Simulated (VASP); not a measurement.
Output of a VASP run:

OUTCAR:
```
 ion  position               nearest neighbor table
   1  0.918  0.000  0.663-   7 2.28   8 2.32   8 2.32   3 2.55   2 2.73   2 2.73
   2  0.643  0.500  0.616-   8 2.23  10 2.23   1 2.73   1 2.73   3 2.78   3 2.78
   3  0.926  0.000  0.567-   7 2.28  10 2.32  10 2.32   1 2.55   2 2.78   2 2.78
   4  0.426  0.500  0.433-  12 2.28   9 2.32   9 2.32   6 2.55   5 2.78   5 2.78
   5  0.143  0.000  0.384-  11 2.23   9 2.23   6 2.73   6 2.73   4 2.78   4 2.78
   6  0.418  0.500  0.337-  12 2.28  11 2.32  11 2.32   4 2.55   5 2.73   5 2.73
   7  0.271  0.000  0.616-   1 2.28   3 2.28
   8  0.749  0.500  0.698-   2 2.23   1 2.32   1 2.32
   9  0.242  0.000  0.465-   5 2.23   4 2.32   4 2.32
  10  0.742  0.500  0.535-   2 2.23   3 2.32   3 2.32
  11  0.249  0.000  0.302-   5 2.23   6 2.32   6 2.32
  12  0.771  0.500  0.384-   6 2.28   4 2.28
  LATTYP: Found a simple orthorhombic cell.
 ALAT       =     3.8342655586
 B/A-ratio  =     1.4142134464
 C/A-ratio  =     6.9211091094
 Subroutine PRICEL returns:
 Original cell was already a primitive cell.
 Subroutine GETGRP returns: Found  4 space group operations
The static configuration has the point symmetry C_1h.
 The point group associated with its full space group is C_2v.
The dynamic configuration has the point symmetry C_1h.
 Subroutine INISYM returns: Found  4 space group operations
 Subroutine IBZKPT returns following result:
 Found      9 irreducible k-points:

 Following reciprocal coordinates:
            Coordinates               Weight
  0.000000  0.000000  0.000000      1.000000
  0.250000  0.000000  0.000000      2.000000
  0.500000  0.000000  0.000000      1.000000
  0.000000  0.200000  0.000000      2.000000
  0.250000  0.200000  0.000000      4.000000
  0.500000  0.200000  0.000000      2.000000
  0.000000  0.400000  0.000000      2.000000
  0.250000  0.400000  0.000000      4.000000
  0.500000  0.400000  0.000000      2.000000
   k-points           NKPTS =      9   k-points in BZ     NKDIM =      9   number of bands    NBANDS=     64
   number of dos      NEDOS =    301   number of ions     NIONS =     12
   total plane-waves  NPLWV =  78400
   dimension x,y,z NGX =    28 NGY =   20 NGZ =  140
   dimension x,y,z NGXF=    56 NGYF=   40 NGZF=  280
   ions per type =               6   6
   PREC   = normal    normal or accurate (medium, high low for compatibility)
   ISTART =      1    job   : 0-new  1-cont  2-samecut
   ICHARG =      0    charge: 1-file 2-atom 10-const
   ISPIN  =      1    spin polarized calculation?
   LNONCOLLINEAR =      F non collinear calculations
   LSORBIT =      F    spin-orbit coupling
   INIWAV =      1    electr: 0-lowe 1-rand  2-diag
   ENCUT  =  400.0 eV  29.40 Ry    5.42 a.u.   8.84  6.25 43.28*2*pi/ulx,y,z
   NELM   =    100;   NELMIN=  4; NELMDL=  0     # of ELM steps
   EDIFF  = 0.1E-05   stopping-criterion for ELM
   LREAL  =      F    real-space projection
   NLSPLINE    = F    spline interpolate recip. space projectors
   LMAXMIX     =    4 max onsite mixed and CHGCAR
   VOSKOWN=      0    Vosko Wilk Nusair interpolation
   EDIFFG = 0.1E-04   stopping-criterion for IOM
   NSW    =      0    number of steps for IOM
   NBLOCK =      1;   KBLOCK =      1    inner block; outer block
   IBRION =     -1    ionic relax: 0-MD 1-quasi-New 2-CG
   NFREE  =      0    steps in history (QN), initial steepest desc. (CG)
   ISIF   =      2    stress and relaxation
   ISYM   =      2    0-nonsym 1-usesym 2-fastsym
   TEIN   =    0.0    initial temperature
   TEBEG  =    0.0;   TEEND  =   0.0 temperature during run
   SMASS  =  -3.00    Nose mass-parameter (am)
   PSTRESS=    0.0 pullay stress
   NELECT =     108.0000    total number of electrons
   EFERMI =   0.00;   METHOD = LEGACY
   ISMEAR =     0;   SIGMA  =   0.05  broadening in eV -4-tet -1-fermi 0-gaus
   IALGO  =     38    algorithm
   LDIAG  =      T    sub-space diagonalisation (order eigenvalues)
   IMIX   =      4    mixing-type and parameters
     AMIX     =   0.40;   BMIX     =  1.00
     AMIX_MAG =   1.60;   BMIX_MAG =  1.00
     AMIN     =   0.10
   GGA     = PE    functional components
   VOSKOWN =     0    Vosko Wilk Nusair interpolation
...
```

File OSZICAR:
```
       N       E                     dE             d eps       ncg     rms          rms(c)
DAV:   1    -0.384907302679E+02   -0.38491E+02   -0.73598E-05  1728   0.682E-02    0.235E-02
DAV:   2    -0.384907256352E+02    0.46327E-05   -0.17841E-05  1736   0.838E-02    0.619E-03
DAV:   3    -0.384907242309E+02    0.14043E-05   -0.72434E-06  1424   0.566E-02    0.410E-03
DAV:   4    -0.384907241514E+02    0.79504E-07   -0.20202E-06   784   0.438E-02
   1 F= -.38490724E+02 E0= -.38490724E+02  d E =-.719932E-16
```

File OUTCAR:
```
------------------------ aborting loop because EDIFF is reached ----------------------------------------
  FORCE on cell =-STRESS in cart. coord.  units (eV):
  Direction    XX          YY          ZZ          XY          YZ          ZX
  --------------------------------------------------------------------------------------
  Total       -1.9224564     -1.9652024     -0.1268235      0.0000000      0.0000000      0.0000000
  in kB       -5.5825145     -5.7066421     -0.3682758      0.0000000      0.0000000      0.0000000
  external PRESSURE =      -3.8858108 kB  Pullay stress =       0.0000000 kB
  volume of cell :      551.74
      direct lattice vectors                 reciprocal lattice vectors
     5.422469910  0.000000000  0.000000000     0.184417805  0.000000000  0.000000000
     0.000000000  3.834265559  0.000000000     0.000000000  0.260806140  0.000000000
     0.000000000  0.000000000 26.537370285     0.000000000  0.000000000  0.037682709
 POSITION                                       TOTAL-FORCE (eV/Angst)
 -----------------------------------------------------------------------------------
      4.97995      0.00000     17.59554        -0.007670      0.000000      0.008734
      3.48805      1.91713     16.35974         0.017757      0.000000     -0.004383
      5.02115      0.00000     15.04446         0.001859      0.000000     -0.007994
      2.30991      1.91713     11.49291         0.001859      0.000000      0.007994
      0.77681      0.00000     10.17763         0.017757      0.000000      0.004383
      2.26872      1.91713      8.94183        -0.007670      0.000000     -0.008734
      1.47142      0.00000     16.35135         0.008872      0.000000      0.010997
      4.05987      1.91713     18.51544        -0.007344      0.000000      0.018822
      1.31383      0.00000     12.34257        -0.013475      0.000000     -0.011427
      4.02506      1.91713     14.19480        -0.013475      0.000000      0.011427
      1.34863      0.00000      8.02193        -0.007344      0.000000     -0.018822
      4.18265      1.91713     10.18602         0.008872      0.000000     -0.010997
 -----------------------------------------------------------------------------------
    total drift:                               -0.007714     -0.000000     -0.000019
  FREE ENERGIE OF THE ION-ELECTRON SYSTEM (eV)
  ---------------------------------------------------
  free  energy   TOTEN  =       -38.4907241514 eV

  energy  without entropy=      -38.4907241514  energy(sigma->0) =      -38.49072415

 total charge

# of ion       s       p       d       tot
------------------------------------------
    1        0.318   0.271   9.328   9.917
    2        0.322   0.260   9.301   9.884
    3        0.311   0.265   9.330   9.906
    4        0.311   0.265   9.330   9.906
    5        0.322   0.260   9.301   9.884
    6        0.318   0.271   9.328   9.917
    7        1.595   3.488   0.000   5.083
    8        1.594   3.490   0.000   5.084
    9        1.595   3.492   0.000   5.087
   10        1.595   3.492   0.000   5.087
   11        1.594   3.490   0.000   5.084
   12        1.595   3.488   0.000   5.083
--------------------------------------------------
tot         11.470  22.533  55.919  89.922
```
(Selected blocks of OUTCAR.)

POSCAR:
```
CuCl(110) slab
1
    5.4224699100     0.0000000000     0.0000000000
    0.0000000000     3.8342655586     0.0000000000
    0.0000000000     0.0000000000    26.5373702854
Cu Cl
6 6
Direct
  0.9183915852   0.0000000000   0.6630477854
  0.6432584954   0.5000000000   0.6164793467
  0.9259887689   0.0000000000   0.5669159631
  0.4259887689   0.5000000000   0.4330840369
  0.1432584954   0.0000000000   0.3835206533
  0.4183915852   0.5000000000   0.3369522146
  0.2713557334   0.0000000000   0.6161632519
  0.7487120499   0.5000000000   0.6977121085
  0.2422933671   0.0000000000   0.4651016559
  0.7422933671   0.5000000000   0.5348983441
  0.2487120499   0.0000000000   0.3022878915
  0.7713557334   0.5000000000   0.3838367481
```

Problem. Reconstruct the remaining input files.

Solution. Several could match; the one computed here: the input of the run itself, PBE GGA, plane waves, VASP's PBE PAW potentials (set 64).

### INCAR
```
ALGO = Normal
DIPOL = 0.5 0.5 0.5
EDIFF = 1E-6
ENCUT = 400
GGA = PE
IDIPOL = 3
ISMEAR = 0
LASPH = .TRUE.
LCHARG = .FALSE.
LDIPOL = .TRUE.
LMAXMIX = 4
LORBIT = 11
LREAL = .FALSE.
LVHAR = .TRUE.
LWAVE = .FALSE.
NELM = 100
NELMIN = 4
PREC = Normal
SIGMA = 0.05
SYSTEM = CuCl(110) slab
```

KPOINTS:
```
Automatic mesh
0
Gamma
4 5 1
0 0 0
```

POTCAR, in this order: Cu Cl (PBE.64 set). Program: vasp_std. Read from the step before: WAVECAR.

The cell is a thin slab with vacuum, built from CuCl (zinc blende): (110) face.
